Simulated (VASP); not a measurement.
# NbAl2N3 (P-3m1) in VASP: further runs

One crystal, NbAl2N3, is run at these levels: PBE; tasks: relaxation of cell and atoms.

All numbers are computed with VASP 6.6.1; they aren't measurements. Logs are shortened: lines on timing, memory, paths and dates and some standing lists are left out, and cuts for length are marked.

## (1) The crystal as given

The structure is trigonal, space group P-3m1 (No. 164). The conventional cell has a = 3.159 Å, b = 3.159 Å, c = 7.746 Å, α = 90.00°, β = 90.00°, γ = 120.00°. Al (site symmetry 3m) is surrounded by 6 N at 2.23 Å. Nb (site symmetry -3m) is surrounded by 6 N at 2.23 Å. N (site symmetry 3m) has 3 Al at 2.23 Å and 3 Nb at 2.23 Å as nearest neighbours. N (site symmetry -3m) has 6 Al at 2.23 Å as nearest neighbours.

The cell was built by a generator and needn't be a form met in nature.

## (2) Relaxation of cell and atoms, PBE

INCAR

```
SYSTEM = NbAl2N3
PREC     = Normal         ! precision mode
ENCUT    = 520            ! plane-wave cutoff, eV
EDIFF    = 1E-4           ! SCF threshold, eV
ISMEAR   = 0              ! smearing method
SIGMA    = 0.15           ! smearing width, eV
LREAL    = .FALSE.        ! projectors in reciprocal space
LASPH    = .TRUE.         ! aspherical terms in the spheres
NELM     = 60             ! most SCF steps
ALGO     = Fast           ! electronic algorithm
ISIF     = 3              ! what is computed and relaxed
LWAVE    = .FALSE.        ! write WAVECAR
LCHARG   = .FALSE.        ! write CHGCAR
GGA      = PE             ! functional
IBRION   = 2              ! ionic algorithm
NSW      = 24             ! ionic steps
EDIFFG   = -0.08          ! ionic threshold
```

KPOINTS

```
Automatic mesh
0
G
  5 5 2
  0 0 0
```

POSCAR

```
NbAl2N3
1.0
    3.1594462500      0.0000000000      0.0000000000
   -1.5797231300      2.7361607200      0.0000000000
    0.0000000000      0.0000000000      7.7457392000
Al Nb N
2 1 3
Direct
    0.3333333300      0.6666666700      0.6666670000
    0.6666666700      0.3333333300      0.3333330000
    0.0000000000      0.0000000000      0.0000000000
    0.6666666700      0.3333333300      0.8333330000
    0.3333333300      0.6666666700      0.1666670000
    0.0000000000      0.0000000000      0.5000000000
```

Potentials or basis: VASP PAW PBE potentials, release 64 (Al, Nb_sv, N).

On the command line:

```
cat potpaw_PBE.64/Al/POTCAR potpaw_PBE.64/Nb_sv/POTCAR potpaw_PBE.64/N/POTCAR > POTCAR
mpirun -np 1 vasp_std > vasp.out
```

OUTCAR:

```text
SYSTEM = NbAl2N3
   PREC = Normal
   ENCUT = 520
   EDIFF = 1E-4
   ISMEAR = 0
   LREAL = .FALSE.
   LASPH = .TRUE.
   NELM = 60
   ISIF = 3
   GGA = PE
   IBRION = 2
   NSW = 24
   EDIFFG = -0.08

 ion  position               nearest neighbor table
   1  0.333  0.667  0.667-   4 2.23   4 2.23   4 2.23   6 2.23   6 2.23   6 2.23   3 3.16   3 3.16
                             3 3.16   2 3.16   2 3.16   2 3.16
   2  0.667  0.333  0.333-   5 2.23   5 2.23   5 2.23   6 2.23   6 2.23   6 2.23   3 3.16   3 3.16
                             3 3.16   1 3.16   1 3.16   1 3.16
   3  0.000  0.000  0.000-   4 2.23   5 2.23   4 2.23   5 2.23   4 2.23   5 2.23   1 3.16   2 3.16
                             1 3.16   2 3.16   2 3.16   1 3.16
   4  0.667  0.333  0.833-   1 2.23   1 2.23   1 2.23   3 2.23   3 2.23   3 2.23
   5  0.333  0.667  0.167-   2 2.23   2 2.23   2 2.23   3 2.23   3 2.23   3 2.23
   6  0.000  0.000  0.500-   1 2.23   2 2.23   2 2.23   1 2.23   2 2.23   1 2.23

  LATTYP: Found a hexagonal cell.
 ALAT       =     3.1594462500
 C/A-ratio  =     2.4516129053

  Lattice vectors:

 A1 = (   3.1594462500,   0.0000000000,   0.0000000000)
 A2 = (  -1.5797231300,   2.7361607200,   0.0000000000)
 A3 = (   0.0000000000,   0.0000000000,   7.7457392000)

Analysis of symmetry for initial positions (statically):
=====================================================================
 Subroutine PRICEL returns:
 Original cell was already a primitive cell.

 Routine SETGRP: Setting up the symmetry group for a
 hexagonal supercell.

 Subroutine GETGRP returns: Found 12 space group operations
 (whereof 12 operations were pure point group operations)
 out of a pool of 24 trial point group operations.

The static configuration has the point symmetry D_3d.

Analysis of symmetry for dynamics (positions and initial velocities):
=====================================================================
 Subroutine PRICEL returns:
 Original cell was already a primitive cell.

 Routine SETGRP: Setting up the symmetry group for a
 hexagonal supercell.

 Subroutine GETGRP returns: Found 12 space group operations
 (whereof 12 operations were pure point group operations)
 out of a pool of 24 trial point group operations.

The dynamic configuration has the point symmetry D_3d.

 Subroutine INISYM returns: Found 12 space group operations
 (whereof 12 operations are pure point group operations),
 and found     1 'primitive' translations

----------------------------------------------------------------------------------------

                                     Primitive cell

  volume of cell :      66.9600

  direct lattice vectors                    reciprocal lattice vectors
     3.159446250  0.000000000  0.000000000     0.316511161  0.182737804  0.000000000
    -1.579723130  2.736160720  0.000000000     0.000000000  0.365475607  0.000000000
     0.000000000  0.000000000  7.745739200     0.000000000  0.000000000  0.129103237

  length of vectors
     3.159446250  3.159446257  7.745739200     0.365475608  0.365475607  0.129103237

  position of ions in fractional coordinates (direct lattice)
     0.333333330  0.666666670  0.666667000
     0.666666670  0.333333330  0.333333000
     0.000000000  0.000000000  0.000000000
     0.666666670  0.333333330  0.833333000
     0.333333330  0.666666670  0.166667000
     0.000000000  0.000000000  0.500000000

  ion indices of the primitive-cell ions
   primitive index   ion index
                 1           1
                 2           2
                 3           3
                 4           4
                 5           5
                 6           6

----------------------------------------------------------------------------------------

 KPOINTS: Automatic mesh

Automatic generation of k-mesh.
 Grid dimensions read from file:
 generate k-points for:    5    5    2

 Generating k-lattice:

  Cartesian coordinates                     Fractional coordinates (reciprocal lattice)
     0.063302232  0.036547561  0.000000000     0.200000000 -0.000000000  0.000000000
     0.000000000  0.073095121  0.000000000     0.000000000  0.200000000  0.000000000
     0.000000000  0.000000000  0.064551618     0.000000000  0.000000000  0.500000000

  Length of vectors
     0.073095122  0.073095121  0.064551618

  Shift w.r.t. Gamma in fractional coordinates (k-lattice)
     0.000000000  0.000000000  0.000000000

 Subroutine IBZKPT returns following result:
 ===========================================

 Found     10 irreducible k-points:

 Following reciprocal coordinates:
            Coordinates               Weight
  0.000000  0.000000  0.000000      1.000000
  0.200000  0.000000  0.000000      6.000000
  0.400000 -0.000000  0.000000      6.000000
  0.200000  0.200000  0.000000      6.000000
  0.400000  0.200000  0.000000      6.000000
  0.000000  0.000000  0.500000      1.000000
  0.200000  0.000000  0.500000      6.000000
  0.400000 -0.000000  0.500000      6.000000
  0.200000  0.200000  0.500000      6.000000
  0.400000  0.200000  0.500000      6.000000
   k-points           NKPTS =     10   k-points in BZ     NKDIM =     10   number of bands    NBANDS=     21
   number of dos      NEDOS =    301   number of ions     NIONS =      6
   total plane-waves  NPLWV =  15552
   dimension x,y,z NGX =    18 NGY =   18 NGZ =   48
   dimension x,y,z NGXF=    36 NGYF=   36 NGZF=   96
   ions per type =               2   1   3
   NGX,Y,Z   is equivalent  to a cutoff of   9.47,  9.47, 10.30 a.u.
   NGXF,Y,Z  is equivalent  to a cutoff of  18.94, 18.94, 20.60 a.u.
 SYSTEM =  NbAl2N3
   PREC   = normal    normal or accurate (medium, high low for compatibility)
   ISTART =      0    job   : 0-new  1-cont  2-samecut
   ICHARG =      2    charge: 1-file 2-atom 10-const
   ISPIN  =      1    spin polarized calculation?
   LNONCOLLINEAR =      F non collinear calculations
   LSORBIT =      F    spin-orbit coupling
   LASPH  =      T    aspherical Exc in radial PAW
   ENCUT  =  520.0 eV  38.22 Ry    6.18 a.u.   5.87  5.87 14.40*2*pi/ulx,y,z
   NELM   =     60;   NELMIN=  2; NELMDL= -5     # of ELM steps
   EDIFF  = 0.1E-03   stopping-criterion for ELM
   LREAL  =      F    real-space projection
   EDIFFG = -.8E-01   stopping-criterion for IOM
   NSW    =     24    number of steps for IOM
   IBRION =      2    ionic relax: 0-MD 1-quasi-New 2-CG
   NFREE  =      1    steps in history (QN), initial steepest desc. (CG)
   ISIF   =      3    stress and relaxation
   ISYM   =      2    0-nonsym 1-usesym 2-fastsym
   POTIM  = 0.5000    time-step for ionic-motion
   TEBEG  =    0.0;   TEEND  =   0.0 temperature during run
   PSTRESS=    0.0 pullay stress
   NELECT =      34.0000    total number of electrons
   NUPDOWN=      -1.0000    fix difference up-down
   EMIN   =  10.00;   EMAX   =-10.00  energy-range for DOS
   EFERMI =   0.00;   METHOD = LEGACY
   ISMEAR =     0;   SIGMA  =   0.15  broadening in eV -4-tet -1-fermi 0-gaus
   EFERMI_NEDOS =   21; number of points for ismear=-14 and -15
   IALGO  =     68    algorithm
   IMIX   =      4    mixing-type and parameters
     AMIX     =   0.40;   BMIX     =  1.00
     AMIX_MAG =   1.60;   BMIX_MAG =  1.00
  volume/ion in A,a.u.               =      11.16        75.31
  Fermi-wavevector in a.u.,A,eV,Ry     =   1.306059  2.468093 23.208668  1.705789
  Thomas-Fermi vector in A             =   2.436886
   LORBIT       =      0    0 simple, 1 ext, 2 COOP (PROOUT), +10 PAW based schemes
   GGA     = PE    functional components
   LHFCALC =     F    Hartree Fock is set to
   AEXX    =    0.0000 exact exchange contribution
   IVDW    =     0    specifies the selected vdW correction
   LEPSILON=     F    determine dielectric tensor
   LRPA    =     F    only Hartree local field effects (RPA)
 conjugate gradient relaxation of ions
 non-spin polarized calculation
 RMM-DIIS sequential band-by-band and
 Gauss-broadening in eV      SIGMA  =   0.15
  energy-cutoff  :      520.00
  volume of cell :       66.96
 maximum number of plane-waves:      1811
   NGX = 11   NGY = 11   NGZ = 29

--------------------------------------- Ionic step        1  -------------------------------------------

 number of electron      34.0000009 magnetization

 Free energy of the ion-electron system (eV)
  ---------------------------------------------------
  ext. energy  EPLUGINS =         0.00000000
  ---------------------------------------------------
  free energy    TOTEN  =       -47.26405239 eV

  energy without entropy =      -47.22680090  energy(sigma->0) =      -47.24542665

------------------------ aborting loop because EDIFF is reached ----------------------------------------

  FORCE on cell =-STRESS in cart. coord.  units (eV):
  Direction    XX          YY          ZZ          XY          YZ          ZX
  --------------------------------------------------------------------------------------
  -------------------------------------------------------------------------------------
  Total      -13.6060877    -13.6060878     -8.6476262      0.0000000      0.0000000     -0.0000000
  in kB     -325.5580240   -325.5580253   -206.9150341      0.0000006      0.0000000     -0.0000000
  external PRESSURE =    -286.0103611 kB  Pullay stress =       0.0000000 kB
[... 101 lines left out ...]
  FREE ENERGIE OF THE ION-ELECTRON SYSTEM (eV)
  ---------------------------------------------------
  free  energy   TOTEN  =       -48.7648005308 eV

  energy  without entropy=      -48.7323628069  energy(sigma->0) =      -48.74858167

[... ionic steps 4 to 7 ...]

--------------------------------------- Ionic step        8  -------------------------------------------

 number of electron      34.0000013 magnetization

------------------------ aborting loop because EDIFF is reached ----------------------------------------

  FORCE on cell =-STRESS in cart. coord.  units (eV):
  Direction    XX          YY          ZZ          XY          YZ          ZX
  --------------------------------------------------------------------------------------
  -------------------------------------------------------------------------------------
  Total       -0.4556718     -0.4556718     -0.2117558      0.0000000     -0.0000000      0.0000000
  in kB      -13.1415063    -13.1415063     -6.1070048      0.0000000     -0.0000000      0.0000000
  external PRESSURE =     -10.7966725 kB  Pullay stress =       0.0000000 kB
[... 65 lines left out ...]
  energy  without entropy=      -49.3444188082  energy(sigma->0) =      -49.35293627

--------------------------------------- Ionic step       10  -------------------------------------------

 number of electron      34.0000013 magnetization

 Free energy of the ion-electron system (eV)
  ---------------------------------------------------
  ext. energy  EPLUGINS =         0.00000000
  ---------------------------------------------------
  free energy    TOTEN  =       -49.36207705 eV

  energy without entropy =      -49.34470410  energy(sigma->0) =      -49.35339057

 E-fermi :  11.6707     XC(G=0): -12.6141

 val. band max:       11.5636319638   @ k =   0.2000   0.2000   0.0000
 cond. band min:      11.7971808144   @ k =   0.2000   0.2000   0.5000
 fundamental gap:      0.2335488506
 Fermi energy:        11.6706647951

 k-point     1 :       0.0000    0.0000    0.0000
  band No.  band energies     occupation
      1     -43.9199      2.00000
      2     -20.1849      2.00000
      3     -19.3660      2.00000
      4     -19.3660      2.00000
      5      -6.4655      2.00000
      6      -4.5184      2.00000
[... 262 lines left out ...]
  FREE ENERGIE OF THE ION-ELECTRON SYSTEM (eV)
  ---------------------------------------------------
  free  energy   TOTEN  =       -49.3620770498 eV

  energy  without entropy=      -49.3447040987  energy(sigma->0) =      -49.35339057

 reached required accuracy - stopping structural energy minimisation
```

Run time: 66 s. Hardware: 1 thread of Intel Xeon 6975P-C (Granite Rapids), shared host; peak memory 0.15 GiB.

What came out:

- Free energy: -49.3621 eV
- Relaxed volume: 9.23 Å³/atom
- Relaxed cell: a = 2.905 Å, b = 2.905 Å, c = 7.577 Å, α = 90.00°, β = 90.00°, γ = 120.00°
- Space group after relaxing (to 0.05 Å): P-3m1 (No. 164)
- Energy gained by relaxing: 349.7 meV/atom
- Ionic steps: 10
- Pressure after relaxing: 0.0 GPa
- Largest force after relaxing: 0.040 eV/Å
- Band gap on the k mesh: 0.23 eV, indirect (least direct gap 0.25 eV)

Forces on the atoms (eV/Å):
```
Al   0.000  0.000 -0.007
Al   0.000  0.000  0.007
Nb   0.000  0.000  0.000
N    0.000  0.000 -0.040
N    0.000  0.000  0.040
N    0.000  0.000  0.000
```

The path:
```
step  energy change (eV)  largest force (eV/Å)  pressure (GPa)  volume (Å³)
   1              0.0000                2.3607          -28.60        66.96
   2             -0.9309                3.1324           44.40        49.42
   3             -1.5007                3.1400            7.18        55.16
   4             -2.0096                1.4330            6.49        54.14
   5             -2.0262                1.3536            5.93        54.29
   6             -2.0542                0.8425           -5.78        56.61
   7             -2.0968                0.0967           -1.16        55.58
   8             -2.0969                0.1188           -1.08        55.55
   9             -2.0974                0.0866            0.60        55.20
  10             -2.0980                0.0399            0.03        55.36
```

Final structure:
```
CELL_PARAMETERS angstrom
2.90464 0.00000 0.00000
-1.45232 2.51549 0.00000
0.00000 0.00000 7.57696
ATOMIC_POSITIONS crystal
Al 0.33333 0.66667 0.65540
Al 0.66667 0.33333 0.34460
Nb 0.00000 0.00000 0.00000
N 0.66667 0.33333 0.80414
N 0.33333 0.66667 0.19586
N 0.00000 0.00000 0.50000
```

Caveat: the k mesh is coarse (spacing up to 0.46 Å⁻¹), so the values aren't converged; the volume moved by over 15 % at a fixed basis, so the end points are rough; an odd mesh through Γ misses points on the zone boundary, where band edges often lie; the relaxation stopped at a loose force limit of 0.08 eV/Å, so its end isn't a converged minimum.

## (3) Relaxation of cell and atoms, PBE

This run uses another cell than the first one, of 12.91 Å³/atom, 1.157 times its volume.

INCAR is that of step 2.

KPOINTS

```
Automatic mesh
0
G
  3 3 5
  0 0 0
```

POSCAR

```
NbAl2N3
1.0
    5.5398185400      0.0000000000      0.0000000000
   -2.7699092700      4.7976235900      0.0000000000
    0.0000000000      0.0000000000      2.9142359900
Al Nb N
2 1 3
Direct
    0.3333333300      0.6666666700      0.5000000000
    0.6666666700      0.3333333300      0.5000000000
    0.0000000000      0.0000000000      0.5000000000
    0.5000000000      0.5000000000      0.0000000000
    0.5000000000      0.0000000000      0.0000000000
    0.0000000000      0.5000000000      0.0000000000
```

Potentials or basis: VASP PAW PBE potentials, release 64 (Al, Nb_sv, N).

On the command line:

```
cat potpaw_PBE.64/Al/POTCAR potpaw_PBE.64/Nb_sv/POTCAR potpaw_PBE.64/N/POTCAR > POTCAR
mpirun -np 1 vasp_std > vasp.out
```

Wall time 52 s (1 thread of Intel Xeon 6975P-C (Granite Rapids), shared host); peak memory 0.15 GiB.

The run converged. Its results:

| Item | Value |
| --- | --- |
| Free energy | -41.7697 eV |
| Relaxed volume | 10.38 Å³/atom |
| Relaxed cell | a = 5.215 Å, b = 5.215 Å, c = 2.645 Å, α = 90.00°, β = 90.00°, γ = 120.00° |
| Space group after relaxing (to 0.05 Å) | P6/mmm (No. 191) |
| Energy gained by relaxing | 293.9 meV/atom |
| Ionic steps | 9 |
| Pressure after relaxing | -0.1 GPa |
| Band gap on the k mesh | none (metal or under the smearing width) |

Stress tensor (GPa, compression positive):
```
 0.05  0.00  0.00
 0.00  0.05  0.00
 0.00  0.00 -0.26
```

The path:
```tsv
step	energy change (eV)	largest force (eV/Å)	pressure (GPa)	volume (Å³)
1	0.0000	0.0000	-27.82	77.45
2	-0.5903	0.0000	39.35	54.75
3	-1.7405	0.0000	-2.47	63.50
4	-1.7425	0.0000	-1.39	63.16
5	-1.7419	0.0000	-0.45	62.89
6	-1.7601	0.0000	1.01	62.15
7	-1.7610	0.0000	1.32	61.93
8	-1.7612	0.0000	-1.07	62.63
9	-1.7633	0.0000	-0.05	62.30
```

Final structure:
```xyz
6
Lattice="5.2154 0.0000 0.0000 -2.6077 4.5166 0.0000 0.0000 0.0000 2.6446" Properties=species:S:1:pos:R:3 pbc="T T T"
Al    0.0000    3.0111    1.3223
Al    2.6077    1.5055    1.3223
Nb    0.0000    0.0000    1.3223
N     1.3038    2.2583    0.0000
N     0.0000    4.5166    0.0000
N    -1.3038    2.2583    0.0000
```

Levels at points of the mesh, in eV from the Fermi level:
```csv
k point,band 13,band 14,band 15,band 16,band 17,band 18,band 19,band 20,band 21
"(0.00, 0.00, 0.00)",-0.53,-0.53,-0.29,-0.26,-0.26,-0.11,-0.11,0.67,2.98
```

Caveat: the k mesh is coarse (spacing up to 0.44 Å⁻¹), so the values aren't converged; the volume moved by over 15 % at a fixed basis, so the end points are rough; the relaxation stopped at a loose force limit of 0.08 eV/Å, so its end isn't a converged minimum.

(Continued in part 2 of 2.)
